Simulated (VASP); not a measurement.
VASP runs on SrIn₃Au (space group I4mm) share one base input (PBEsol GGA, plane waves, VASP's PBE PAW potentials (set 64)) and change the settings named in each case.

File KPOINTS:
```
K-points
0
gamma
 6 6 6
0 0 0
```

INCAR:
```
SYSTEM = SrIn3Au
PREC = Accurate
ENCUT = 300
EDIFF = 1E-6
NELM = 100
ALGO = Normal
LREAL = .FALSE.
LASPH = .TRUE.
ISMEAR = 0
SIGMA = 0.1
GGA = PS
LMAXMIX = 6
LWAVE = .FALSE.
LCHARG = .FALSE.
ISIF = 2
```

**POSCAR**
```
SrIn3Au
7.046930
 -0.3263981620   0.3263981620   0.8870898391
  0.3263981620  -0.3263981620   0.8870898391
  0.3263981620   0.3263981620  -0.8870898391
Sr In Au
1 3 1
direct
  0.9979200000   0.9979200000   0.0000000000
  0.2310200000   0.7310200000   0.5000000000
  0.7310200000   0.2310200000   0.5000000000
  0.3829900000   0.3829900000   0.0000000000
  0.5988300000   0.5988300000   0.0000000000
```

POTCAR, in this order: Sr_sv In_d Au (PBE.64 set). Program: vasp_std.

```json
[
 {"change": "base run", "E(σ→0) (eV/atom)": "-3.4125", "pressure (GPa)": "-1.87", "largest force (eV/Å)": "0.092", "−TS (eV)": "-0.0153"},
 {"change": "GGA removed, POTCAR Sr_sv In_d Au (LDA.64 set)", "E(σ→0) (eV/atom)": "-3.6885", "pressure (GPa)": "-3.88", "largest force (eV/Å)": "0.102", "−TS (eV)": "-0.0160"},
 {"change": "GGA_COMPAT = .FALSE., LNONCOLLINEAR = .TRUE., LSORBIT = .TRUE., MAGMOM = 0.0 0.0 0.0 0.0 0.0 0.0 0.0 0.0 0.0 0.0 0.0 0.0 0.0 0.0 0.0, program vasp_ncl", "E(σ→0) (eV/atom)": "-3.5128", "pressure (GPa)": "-2.11", "largest force (eV/Å)": "0.124", "−TS (eV)": "-0.0147"},
 {"change": "KPOINTS 7×7×7 Γ-centred mesh", "E(σ→0) (eV/atom)": "-3.4176", "pressure (GPa)": "…", "largest force (eV/Å)": "0.050", "−TS (eV)": "-0.0115"}
]
```

Problem. What belongs in the gap?

Solution. 
- KPOINTS 7×7×7 Γ-centred mesh, pressure (GPa): -1.88

Energies of different potentials or functionals have different zeros.  Unless said otherwise, spin-orbit coupling is left out, though it shifts the bands of the heavy elements here. At 300 eV the pressure can carry a Pulay error. Forces are not converged on the 6×6×6 mesh: the largest goes from 0.092 to 0.050 eV/Å on the 7×7×7 mesh, more than it moves with the functional or spin-orbit coupling, so those force differences can't be trusted.

Left out are runs that ran out of time, are held back, or changed the cell or the kind of run, fixed moments of cells without a moment, rows past the twelfth, gaps on odd meshes, pressures of charged cells and columns that move by less than the noise.

The structure comes from a computed database's SrIn3Au entry (I4mm); how it stands against other phases isn't given here. The cell was not relaxed at this level, forces remain on its atoms.
